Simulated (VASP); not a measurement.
VASP runs on Cu₃Au (space group Pm-3m) share one base input (PBE GGA, plane waves, VASP's PBE PAW potentials (set 64)) and change the settings named in each case.

File POSCAR:
```
Cu3Au
1
    3.8071090000     0.0000000000     0.0000000000
    0.0000000000     3.8071090000     0.0000000000
    0.0000000000     0.0000000000     3.8071090000
Cu Au
3 1
Direct
  0.0000000000   0.5000000000   0.5000000000
  0.5000000000   0.0000000000   0.5000000000
  0.5000000000   0.5000000000   0.0000000000
  0.0000000000   0.0000000000   0.0000000000
```

KPOINTS:
```
Automatic mesh
0
Gamma
9 9 9
0 0 0
```

INCAR:
```
ALGO = Normal
EDIFF = 1E-6
ENCUT = 300
GGA = PE
ISIF = 2
ISMEAR = 0
LASPH = .TRUE.
LCHARG = .FALSE.
LMAXMIX = 6
LREAL = .FALSE.
LWAVE = .FALSE.
NELM = 100
PREC = Accurate
SIGMA = 0.272
SYSTEM = Cu3Au
```

POTCAR, in this order: Cu Au (PBE.64 set). Program: vasp_std.

```csv
change,E(σ→0) (eV/atom),pressure (GPa),−TS (eV)
base run,-3.6503,-4.38,-0.0360
"GGA removed, POTCAR Cu Au (LDA.64 set)",-4.6216,-16.94,-0.0356
"GGA_COMPAT = .FALSE., LNONCOLLINEAR = .TRUE., LSORBIT = .TRUE., MAGMOM = 0.0 0.0 0.0 0.0 0.0 0.0 0.0 0.0 0.0 0.0 0.0 0.0, program vasp_ncl",-3.7316,?,?
KPOINTS 4×4×4 Γ-centred mesh,-3.6402,-4.79,-0.0595
```

Problem. Complete the blanks.

Solution. 
- GGA_COMPAT = .FALSE., LNONCOLLINEAR = .TRUE., LSORBIT = .TRUE., MAGMOM = 0.0 0.0 0.0 0.0 0.0 0.0 0.0 0.0 0.0 0.0 0.0 0.0, program vasp_ncl, pressure (GPa): -4.85
- GGA_COMPAT = .FALSE., LNONCOLLINEAR = .TRUE., LSORBIT = .TRUE., MAGMOM = 0.0 0.0 0.0 0.0 0.0 0.0 0.0 0.0 0.0 0.0 0.0 0.0, program vasp_ncl, −TS (eV): -0.0368

Energies of different potentials or functionals have different zeros.  Unless said otherwise, spin-orbit coupling is left out, though it shifts the bands of the heavy elements here. At 300 eV the pressure can carry a Pulay error.

Left out are runs that ran out of time, are held back, or changed the cell or the kind of run, fixed moments of cells without a moment, rows past the twelfth, gaps on odd meshes, pressures of charged cells and columns that move by less than the noise.

The structure comes from a computed database's Cu3Au entry; how it stands against other phases isn't given here. The cell was not relaxed at this level, its lattice was scaled by up to 2.5 %.
